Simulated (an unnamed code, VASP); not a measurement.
**GaAs: VASP beside the unnamed code**

One calculation is typed for both programs; each brings its own data sets. How far apart do they land? Of the first pair: The cell is taken from a series of runs on this material, whose earlier steps may have relaxed, scaled, displaced or heated it; both programs get it as it stands.

Main program and level: unnamed code; plane waves, with VASP 6.6.1 beside it; PBEsol.

### 1. Set-up

The structure is cubic, space group Fm-3m (No. 225). Conventional cell: a = 5.300 Å, b = 5.300 Å, c = 5.300 Å, α = 90.00°, β = 90.00°, γ = 90.00°. Nearest to As lie 6 Ga at 2.65 Å. Nearest to Ga lie 6 As at 2.65 Å. Farther neighbours are not listed.

Structure file:

```cif
data_structure
_symmetry_space_group_name_H-M 'P 1'
_symmetry_Int_Tables_number 1
_cell_length_a 3.7477
_cell_length_b 3.7477
_cell_length_c 3.7477
_cell_angle_alpha 60.000
_cell_angle_beta 60.000
_cell_angle_gamma 60.000
_cell_volume 37.22
loop_
_atom_site_label
_atom_site_type_symbol
_atom_site_fract_x
_atom_site_fract_y
_atom_site_fract_z
_atom_site_occupancy
As1 As 0.50000 0.50000 0.50000 1
Ga2 Ga 0.00000 0.00000 0.00000 1
```

### 2. The unnamed code: relaxation of cell and atoms, PBEsol

The unnamed code runs on its PAW soft_1 files.

The relaxed volume is the usual yardstick between codes: in a stiff, nearly cubic crystal its relative difference is about their pressure difference at one cell divided by the bulk modulus.

input.yaml

```yaml
crystal:
  lattice:
    - [0.0, 2.65, 2.65]
    - [2.65, 0.0, 2.65]
    - [2.65, 2.65, 0.0]
  atoms:
    - { symbol: As, position: [0.5, 0.5, 0.5] }
    - { symbol: Ga, position: [0.0, 0.0, 0.0] }
kpoints:
  mp_grid: { grid: [14, 14, 14] }
scf:
  occupations: { method: fermi_dirac, width: 0.05 }
hamiltonian:
  xc: pbesol
  pseudopotentials: { kind: paw, paw: { folder: soft_1 }, xc_functional: pbe }
basis:
  ecutwfc: 600
output:
  forces: true
  stress: true
relax:
  f_tol: 0.005
  max_steps: 70
  cell: { stress_tol: 0.02, p_target: 0 }
```

On the command line:

```console
> dft run input.yaml --threads 4 --pin off --max-ram 10240MiB --backend cpu --events-out ev --progress --plain --runs-dir out
```

Numbers of over 12 decimals in the logs are rounded to 6 here.

The program printed:

```text
Engine: dft, aarch64-unknown-linux-gnu
Pseudopotentials: kind: paw
Pseudopotential: As, paw, valence charge 15, recommended cutoff 420 eV (normal), soft_1/As.paw
Pseudopotential: Ga, paw, valence charge 13, recommended cutoff 420 eV (normal), soft_1/Ga.paw
Functional definition: PBEsol
  exchange = pbesol_x
  correlation = pbesol_c
Crystal: 2 atoms, lattice volume = 37.219 Å³
Basis set: ecut = 600 eV, 1243 PW (Γ), exchange–correlation on 60×60×60 points (8 copies of the dense FFT grid, shifted against one another)
Bands: 18, of which v1, the nominal top of the filled ones, is band 14 counted from 1 (13 counted from 0)
Symmetry: 48 space group operations
Space group: Fm-3m (ITA 225), of the structure as read, at distance tolerance 3.3e-5 Å
k-points: 104 of 2744
Non-local potential: As, projectors of the file, l = 0: 2, l = 1: 2, l = 2: 3, l = 3: 1
Non-local potential: Ga, projectors of the file, l = 0: 2, l = 1: 2, l = 2: 3, l = 3: 1
PAW form: soft (Blöchl's): semilocal exchange-correlation on the pseudo side does not see the compensation charge
PAW frozen core: As, regenerated for the run's functional, and the local potential with it (the file was generated under x = pbe(κ = 0.804, μ = 0.219515), c = pbe(β = 0.066725))
PAW frozen core: Ga, regenerated for the run's functional, and the local potential with it (the file was generated under x = pbe(κ = 0.804, μ = 0.219515), c = pbe(β = 0.066725))
PAW one-centre angular grid: As, 590 points (default); XC on 64 Gauss nodes
PAW one-centre angular grid: Ga, 590 points (default); XC on 64 Gauss nodes
Initial density: superposition of atomic densities (chi_scale 0.1, normalization cell, long waves kept (reshape's long-wave potential 0.00 eV rms))
Initial wavefunctions: pseudopotential atomic-orbital guess
Functional: x = pbesol(κ = 0.804, μ = 0.123457), c = pbesol(β = 0.046)
SCF iter   1: F=—  HF=-8556.391299 eV  |F-HF|=—  |Δ(HF+E_count)|=         —  Δρ=3.57e-2  dr2=1.93e-1  ethr=3.10e-3  ⟨swp⟩=5.3  Hψ=8119  notcnv=0
preconditioner: auto → Kerker (q_TF=auto, 2.602 Å⁻¹)  [metal: Δε(μ)=0.014 eV  Ē_g=15.736 eV  σ=0.050 eV  W_gap=0.07  n_scr=14 (ndim 8)  ℏωp=25.8 eV  f_vac=0.000  D(μ)=1.47/eV (n_scr^D=14)]
SCF iter   2: F=—  HF=-8556.356007 eV  |F-HF|=—  |Δ(HF+E_count)|=   3.53e-2  Δρ=2.07e-2  dr2=6.88e-2  ethr=6.88e-4  ⟨swp⟩=2.0  Hψ=3092  notcnv=0
SCF iter   3: F=—  HF=-8556.335229 eV  |F-HF|=—  |Δ(HF+E_count)|=   2.08e-2  Δρ=2.08e-3  dr2=1.45e-3  ethr=2.46e-4  ⟨swp⟩=3.0  Hψ=3710  notcnv=0
SCF iter   4: F=—  HF=-8556.334924 eV  |F-HF|=—  |Δ(HF+E_count)|=   3.05e-4  Δρ=1.37e-3  dr2=4.52e-4  ethr=5.17e-6  ⟨swp⟩=2.0  Hψ=3725  notcnv=0
SCF iter   5: F=—  HF=-8556.335322 eV  |F-HF|=—  |Δ(HF+E_count)|=   3.98e-4  Δρ=4.32e-4  dr2=6.60e-5  ethr=1.61e-6  ⟨swp⟩=2.5  Hψ=3456  notcnv=0
SCF iter   6: F=—  HF=-8556.335279 eV  |F-HF|=—  |Δ(HF+E_count)|=   4.28e-5  Δρ=2.08e-4  dr2=1.58e-5  ethr=2.36e-7  ⟨swp⟩=2.0  Hψ=2818  notcnv=0
SCF iter   7: F=—  HF=-8556.335287 eV  |F-HF|=—  |Δ(HF+E_count)|=   7.49e-6  Δρ=7.12e-5  dr2=2.31e-6  ethr=5.63e-8  ⟨swp⟩=2.0  Hψ=3118  notcnv=0
SCF iter   8: F=—  HF=-8556.335287 eV  |F-HF|=—  |Δ(HF+E_count)|=   1.29e-7  Δρ=1.79e-5  dr2=1.45e-7  ethr=8.24e-9  ⟨swp⟩=2.0  Hψ=3333  notcnv=0
SCF iter   9: F=-8556.335287 eV  HF=-8556.335287 eV  |F-HF|=3.30e-9  |Δ(HF+E_count)|=   1.34e-9  Δρ=4.04e-6  dr2=5.71e-9  ethr=3.57e-10  ⟨swp⟩=4.0  Hψ=6119  notcnv=0
SCF 1 converged in 9 iterations: F = -8556.335287 eV  dr2 = 5.71e-9
  greatest PAW one-centre occupation: 0.999 electrons in one spin orbital (limit 2), on the As atom at site 0 (counted from 0), in its partial waves of l = 2
relax step   1: F+E_penalty+E_count = -8556.33528653 eV  Δ(F+E_penalty+E_count) = +0.000e0 eV  max|allowed force component| = 6.245e-31 eV/Å  Δτ_max = 0.0000 Å  P = +0.141 GPa  Ω = 37.219 Å³  (9 SCF iters, dr2 threshold 1.00e-7 eV, accepted)
[...]
relax step   2: F+E_penalty+E_count = -8556.33531310 eV  Δ(F+E_penalty+E_count) = -2.658e-5 eV  max|allowed force component| = 7.889e-31 eV/Å  Δτ_max = 0.0000 Å  P = -0.017 GPa  Ω = 37.291 Å³  energy of the carried Pulay correction = -1.084e-6 eV  (3 SCF iters, dr2 threshold 4.97e-8 eV, accepted)
[...]
relax step   3: F+E_penalty+E_count = -8556.33531423 eV  Δ(F+E_penalty+E_count) = -1.120e-6 eV  max|allowed force component| = 1.381e-30 eV/Å  Δτ_max = 0.0000 Å  P = -0.017 GPa  Ω = 37.291 Å³  stress off target by 1.71e-2 GPa  SCF on the basis re-selected at this cell (its energy is not comparable with the rows above)  (6 SCF iters)
basis re-selected at this cell: Δ(F+E_penalty+E_count) = -1.120e-6 eV, ΔP = -0.000 GPa vs the last step (what re-selecting the basis moved, of the pressure what is left beyond the Pulay correction that the steps carried, after the strain that the cell walked since its last selection, with what the two solves' SCF thresholds leave and, on support functions, any second-order correction that the steps lacked; it is no m [...]
SCF converged after 6 iterations
Free energy (F): -8556.335314 eV
Harris-Foulkes:  -8556.335314 eV  (|F-HF|=0.00e0)
Internal energy: -8556.323613 eV  (E = F + TS)
E sigma→0 (E₀):  -8556.329464 eV
Entropy (-TS):   -0.011701 eV (-5.851 meV/atom)
Fermi energy:    10.432731 eV
--- Per-component energies (eV) ---
  E_band       = -252.389115
  E_kinetic    = 209.344354
  E_local      = -3067.335483  (includes V_loc(G=0)·N_el)
  E_nonlocal   = -485.246342
  E_hartree    = 1868.937079
  E_xc         = -133.325652
  E_vxc        = -130.400276  (∫ρ·V_xc dr)
  E_paw        = -3921.166534  (= ΣΔE_a)
  E_vpaw       = -516.625583  (= ΣTr[D̂ρ^β])
  E_aug_tail   = 0.000000  (compensation charges beyond the density's cutoff)
  E_ewald      = -3029.360444
  E_core_change = 1.829409  (= ΣΔE_core)
  E_smearing   = -0.011701  (= −TS)
  E_closure    = -0.000000  (closes the sum)
  Σ components = -8556.335314   (vs F -8556.335314, Δ=0.00e0)
--- Forces (eV/Å), atoms counted from 1 ---
  atom   1  As    -0.00000000     0.00000000     0.00000000
  atom   2  Ga    -0.00000000     0.00000000     0.00000000
  max |Σ_I F_I| component: 4.08e-30 eV/Å
--- Stress (GPa, compression-positive) ---
       -0.017085       0.000000       0.000000
        0.000000      -0.017085       0.000000
        0.000000       0.000000      -0.017085
  P = ⅓ Tr σ = -0.0171 GPa (-0.171 kbar)
--- Relaxed structure (2 steps of the walk, 2 accepted, 1 SCFs on fresh bases) ---
  F+E_penalty+E_count = -8556.33531423 eV   max|allowed force component| = 1.381e-30 eV/Å   (the final SCF, on the basis selected at the relaxed cell)
  cell:  # Å, volume = 37.2909 Å³
    - [0, 2.651700, 2.651700]
    - [2.651700, 0, 2.651700]
    - [2.651700, 2.651700, 0]
  atoms:
    - { symbol: As, position: [0.5, 0.5, 0.5] }
    - { symbol: Ga, position: [0, 0, 0] }
```

It took 4 s on 4 threads of Arm Neoverse V2, shared host; peak memory 0.42 GiB.

Reading the cycles: dr2 is the Hartree energy of the density residual (eV), the measure of convergence; HF is the Harris–Foulkes estimate of the energy, which meets the free energy F at convergence.

### 3. VASP: relaxation of cell and atoms, PBEsol

The same cell, functional, mesh and smearing now go to VASP, with its own data sets.

Lines of VASP's logs that name or quote its potential files are left out.

INCAR

```
SYSTEM = GaAs
PREC = Accurate
ENCUT = 500
EDIFF = 1E-07
NELM = 120
ISMEAR = -1
SIGMA = 0.05
LREAL = .FALSE.
ALGO = Normal
GGA = PS
NBANDS = 15
LORBIT = 11
LWAVE = .FALSE.
LCHARG = .FALSE.
ISIF = 3
IBRION = 2
NSW = 80
EDIFFG = -0.005
LASPH = .TRUE.
GGA_COMPAT = .FALSE.
NELMIN = 4
KPAR = 2
```

POSCAR

```
GaAs
1.0
    0.0000000000      2.6500000000      2.6500000000
    2.6500000000      0.0000000000      2.6500000000
    2.6500000000      2.6500000000      0.0000000000
As Ga
1 1
Direct
    0.5000000000      0.5000000000      0.5000000000
    0.0000000000      0.0000000000      0.0000000000
```

KPOINTS

```
Automatic mesh
0
Gamma
14 14 14
0 0 0
```

The projector-augmented-wave data sets are As and Ga_d (PBE family, release 64).

On the command line:

```console
> mpirun -np 2 vasp_std
```

The program printed:

```text
[banner, memory and clock lines left out]
running    2 mpi-ranks, on    1 nodes
 distrk:  each k-point on    1 cores,    2 groups
 distr:  one band on    1 cores,    1 groups

 POSCAR found type information on POSCAR AsGa
 POSCAR found :  2 types and       2 ions
|                                                                             |
|               ----> ADVICE to this user running VASP <----                  |
|                                                                             |
|     You enforced a specific xc type in the INCAR file but a different       |
|     [... a line on the potential file left out ...]
|     I HOPE YOU KNOW WHAT YOU ARE DOING!                                     |
|                                                                             |

 LDA part: xc-table for (Slater+PW92), standard interpolation
 POSCAR, INCAR and KPOINTS ok, starting setup
 FFT: planning ... GRIDC
 FFT: planning ... GRID_SOFT
 FFT: planning ... GRID
 WAVECAR not read
 entering main loop
       N       E                     dE             d eps       ncg     rms          rms(c)
DAV:   1     0.755693408681E+02    0.75569E+02   -0.89732E+03  3245   0.173E+03
DAV:   2    -0.326413295898E+01   -0.78833E+02   -0.75984E+02  3477   0.308E+02
DAV:   3    -0.859420113272E+01   -0.53301E+01   -0.52729E+01  3827   0.639E+01
DAV:   4    -0.865976559127E+01   -0.65564E-01   -0.65533E-01  3647   0.766E+00
DAV:   5    -0.866062121092E+01   -0.85562E-03   -0.85555E-03  3968   0.821E-01    0.244E+00
DAV:   6    -0.856342362408E+01    0.97198E-01   -0.19119E-01  4216   0.941E+00    0.140E+00
DAV:   7    -0.855615660402E+01    0.72670E-02   -0.23266E-02  4844   0.139E+00    0.548E-01
DAV:   8    -0.855481292289E+01    0.13437E-02   -0.25406E-03  3877   0.748E-01    0.543E-02
DAV:   9    -0.855480086161E+01    0.12061E-04   -0.26338E-04  4052   0.304E-01    0.453E-02
DAV:  10    -0.855479918248E+01    0.16791E-05   -0.11709E-05  3722   0.349E-02    0.277E-02
DAV:  11    -0.855479867781E+01    0.50467E-06   -0.65115E-06  4683   0.425E-02    0.139E-03
DAV:  12    -0.855479849363E+01    0.18418E-06   -0.49967E-07  3806   0.944E-03    0.534E-04
DAV:  13    -0.855479845284E+01    0.40794E-07   -0.40141E-08  2127   0.192E-03
   1 F= -.85547985E+01 E0= -.85489570E+01  d E =-.855480E+01
 curvature:   0.00 expect dE= 0.000E+00 dE for cont linesearch  0.000E+00
 trial: gam= 0.00000 g(F)=  0.293E-60 g(S)=  0.529E-03 ort = 0.000E+00 (trialstep = 0.100E+01)
 search vector abs. value=  0.529E-03
 bond charge predicted
       N       E                     dE             d eps       ncg     rms          rms(c)
DAV:   1    -0.856068582410E+01   -0.58873E-02   -0.73660E-02  3666   0.489E+00    0.437E-01
DAV:   2    -0.855621517874E+01    0.44706E-02   -0.74231E-03  3918   0.180E+00    0.202E-01
DAV:   3    -0.855506849000E+01    0.11467E-02   -0.11785E-03  3862   0.623E-01    0.442E-02
DAV:   4    -0.855496543446E+01    0.10306E-03   -0.97811E-05  3445   0.122E-01    0.160E-02
DAV:   5    -0.855494682718E+01    0.18607E-04   -0.12303E-05  4268   0.486E-02    0.227E-03
DAV:   6    -0.855494684079E+01   -0.13615E-07   -0.47425E-07  3958   0.102E-02
   2 F= -.85549468E+01 E0= -.85490572E+01  d E =-.148388E-03
 trial-energy change:   -0.000148  1 .order   -0.000186   -0.000529    0.000158
 step:   0.7022(harm=  0.7703)  dis= 0.00000  next Energy=    -8.554971 (dE=-0.173E-03)
 bond charge predicted
       N       E                     dE             d eps       ncg     rms          rms(c)
DAV:   1    -0.855548814391E+01   -0.54132E-03   -0.65110E-03  3645   0.144E+00    0.131E-01
DAV:   2    -0.855509047820E+01    0.39767E-03   -0.66936E-04  3911   0.554E-01    0.601E-02
DAV:   3    -0.855499014832E+01    0.10033E-03   -0.10107E-04  3883   0.182E-01    0.134E-02
DAV:   4    -0.855498117173E+01    0.89766E-05   -0.85047E-06  3467   0.352E-02    0.479E-03
DAV:   5    -0.855497958716E+01    0.15846E-05   -0.11030E-06  4209   0.146E-02    0.654E-04
DAV:   6    -0.855497957175E+01    0.15412E-07   -0.29700E-08  1777   0.246E-03
   3 F= -.85549796E+01 E0= -.85491043E+01  d E =-.181119E-03
 curvature:  -0.35 expect dE=-0.590E-07 dE for cont linesearch -0.590E-07
 trial: gam= 0.00000 g(F)=  0.377E-61 g(S)=  0.168E-06 ort =-0.942E-05 (trialstep = 0.940E+00)
 search vector abs. value=  0.168E-06
 reached required accuracy - stopping structural energy minimisation
```

Parts of OUTCAR (step 3):

```text
ion  position               nearest neighbor table
   1  0.500  0.500  0.500-   2 2.65   2 2.65   2 2.65   2 2.65   2 2.65   2 2.65
   2  0.000  0.000  0.000-   1 2.65   1 2.65   1 2.65   1 2.65   1 2.65   1 2.65

  LATTYP: Found a face centered cubic cell.
 ALAT       =     5.3000000000

 Subroutine GETGRP returns: Found 48 space group operations
 (whereof 48 operations were pure point group operations)

The static configuration has the point symmetry O_h .

 Found    104 irreducible k-points:

   k-points           NKPTS =    104   k-points in BZ     NKDIM =    104   number of bands    NBANDS=     15

   dimension x,y,z NGX =    28 NGY =   28 NGZ =   28
   dimension x,y,z NGXF=    56 NGYF=   56 NGZF=   56

   ENCUT  =  500.0 eV  36.75 Ry    6.06 a.u.   6.83  6.83  6.83*2*pi/ulx,y,z

   NELECT =      18.0000    total number of electrons

 k-points in reciprocal lattice and weights: Automatic mesh
   0.00000000  0.00000000  0.00000000       0.000
   0.07142857  0.00000000  0.00000000       0.003
   0.14285714  0.00000000  0.00000000       0.003
   0.21428571  0.00000000  0.00000000       0.003
   0.28571429  0.00000000  0.00000000       0.003
   0.35714286  0.00000000  0.00000000       0.003
   0.42857143  0.00000000  0.00000000       0.003
   0.50000000  0.00000000  0.00000000       0.001
   0.07142857  0.07142857  0.00000000       0.002
[...]
-0.28571429  0.42857143  0.21428571       0.009
  -0.28571429  0.50000000  0.21428571       0.004

 average (electrostatic) potential at core
       1 -48.7052       2 -64.5083

 E-fermi :   5.5640

 k-point     1 :       0.0000    0.0000    0.0000
  band No.  band energies     occupation
    ...
      2      -9.1909      2.00000
      3      -9.1689      2.00000
      4      -9.1689      2.00000
      5      -9.1689      2.00000
      6      -7.8942      2.00000
      7       5.6196      0.49479
      8       5.6196      0.49479
      9       5.6196      0.49479
     10       5.8355      0.00873
     11      12.8775      0.00000
    ...

 k-point     2 :       0.0714    0.0000    0.0000
  band No.  band energies     occupation
    ...
      5      -9.1675      2.00000
      6      -7.8227      2.00000
      7       4.3765      2.00000
      8       5.6132      0.54422
      9       5.6132      0.54422
     10       6.9046      0.00000
     11      12.4692      0.00000
     12      12.6799      0.00000
     13      12.6799      0.00000
     14      13.1751      0.00000
    ...

 k-point     3 :       0.1429    0.0000    0.0000
  band No.  band energies     occupation
    ...
      5      -9.1631      2.00000
      6      -7.6095      2.00000
      7       2.9607      2.00000
      8       5.6026      0.63231
      9       5.6026      0.63231
     10       7.7642      0.00000
     11      11.7132      0.00000
     12      11.7132      0.00000
     13      11.9019      0.00000
     14      13.2906      0.00000
    ...

  Total       -0.0015231     -0.0015231     -0.0015231      0.0000000      0.0000000      0.0000000
  in kB       -0.0652809     -0.0652809     -0.0652809      0.0000000      0.0000000      0.0000000
  external PRESSURE =      -0.0652809 kB  Pullay stress =       0.0000000 kB

  energy-cutoff  :      500.00
  volume of cell :       37.38
      direct lattice vectors                 reciprocal lattice vectors
     0.000000000  2.653838159  2.653838159    -0.188406365  0.188406365  0.188406365
     2.653838159  0.000000000  2.653838159     0.188406365 -0.188406365  0.188406365
     2.653838159  2.653838159  0.000000000     0.188406365  0.188406365 -0.188406365

 POSITION                                       TOTAL-FORCE (eV/Angst)
 -----------------------------------------------------------------------------------
      2.65384      2.65384      2.65384         0.000000     -0.000000     -0.000000
      0.00000      0.00000      0.00000        -0.000000      0.000000      0.000000
 -----------------------------------------------------------------------------------
    total drift:                               -0.000000     -0.000000      0.000000

  FREE ENERGIE OF THE ION-ELECTRON SYSTEM (eV)
  ---------------------------------------------------
  free  energy   TOTEN  =        -8.5549795717 eV

  energy  without entropy=       -8.5432289740  energy(sigma->0) =       -8.54910427

 reached required accuracy - stopping structural energy minimisation

 total charge
# of ion       s       p       d       tot
------------------------------------------
    1        1.264   1.451   0.039   2.754
    2        0.931   0.649   9.990  11.570
--------------------------------------------------
tot          2.195   2.101  10.029  14.325

[... 3 further parts left out ...]
```

The run keeps the 48 symmetry operations of its start, so it cannot find a distortion of lower symmetry.

(Part 1 of 2 ends here.)

[Lines on the potential files, build, host, timing and source positions are cut from VASP's logs without a mark.]

[Logs are printed without paths, hosts, clocks, repeated set-up lines and the standing remarks that a program may print on its own settings, such as how far it seeks lower states.]

[Hosts, paths, dates, database ids (printed as entryN), source tags and the programs' standing remarks are cut or masked in the printed files.]

[VASP runs that did not converge can be left out without a line of their own.]
